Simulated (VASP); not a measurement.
Given:

```yaml
crystal:
  lattice:
    - [1.88721, -3.26874, 0.00000]
    - [1.88721, 3.26874, 0.00000]
    - [0.00000, 0.00000, 12.06427]
  atoms:
    - { symbol: La, position: [0.00000, 0.00000, 0.50000] }
    - { symbol: La, position: [0.00000, 0.00000, 0.00000] }
    - { symbol: La, position: [0.33333, 0.66667, 0.25000] }
    - { symbol: La, position: [0.66667, 0.33333, 0.75000] }
```

Level of theory: PBE GGA, VASP's PBE PAW potentials (set 64) (plane waves; VASP). Numerical set-up: 480 eV cut-off, 10×10×4 Γ-centred mesh, first-order Methfessel-Paxton smearing of 0.10 eV, potentials La.

Each row applies one change to this cell, which was relaxed at other settings and keeps the small stress of the first row; at a fixed cut-off the stress holds a Pulay part, so it need not integrate to ΔE exactly. Stress is in GPa, positive when the cell is compressed.

```
change                                    ΔE (meV/atom)   σxx   σyy    σzz  largest shear component, with its sign (GPa)  largest force (eV/Å)
----------------------------------------  -------------  ----  ----  -----  --------------------------------------------  --------------------
none                                                0.0  0.11  0.11   0.04                                          0.00                 0.000
atom 3 (La) moved by -0.075 Å along y               0.4  0.19  0.02   0.04                                          0.00                 0.042
uniaxial strain of +1.0 % along z                   0.5  0.00  0.00  -0.49                                          0.00                 0.000
atom 1 (La) moved by -0.200 Å along x               2.7  0.09  0.08   0.05                                         -0.03                 0.101
atom 4 (La) moved by -0.200 Å along x               3.0  0.11  0.07   0.03                                         -0.22                 0.110
biaxial strain of -1.0 % in the xy plane            [?]   [?]   [?]    [?]                                           [?]                   [?]
biaxial strain of -2.0 % in the xy plane            [?]   [?]   [?]    [?]                                           [?]                   [?]
uniaxial strain of -1.0 % along y                   0.9  0.29  0.59   0.16                                          0.00                 0.010
```

**Question.** Fill in the missing entries.

**Answer.** 
- biaxial strain of -2.0 % in the xy plane, ΔE (meV/atom): 7.7
- biaxial strain of -2.0 % in the xy plane, σxx: 1.49
- biaxial strain of -2.0 % in the xy plane, σyy: 1.49
- biaxial strain of -2.0 % in the xy plane, σzz: 0.52
- biaxial strain of -2.0 % in the xy plane, largest shear component, with its sign (GPa): 0.00
- biaxial strain of -2.0 % in the xy plane, largest force (eV/Å): 0.000
- biaxial strain of -1.0 % in the xy plane, ΔE (meV/atom): 2.3
- biaxial strain of -1.0 % in the xy plane, σxx: 0.79
- biaxial strain of -1.0 % in the xy plane, σyy: 0.79
- biaxial strain of -1.0 % in the xy plane, σzz: 0.27
- biaxial strain of -1.0 % in the xy plane, largest shear component, with its sign (GPa): 0.00
- biaxial strain of -1.0 % in the xy plane, largest force (eV/Å): 0.000

Failed runs are left out, and for metals the shear rows, which the mesh's noise covers.

The compound is La in the dhcp structure.
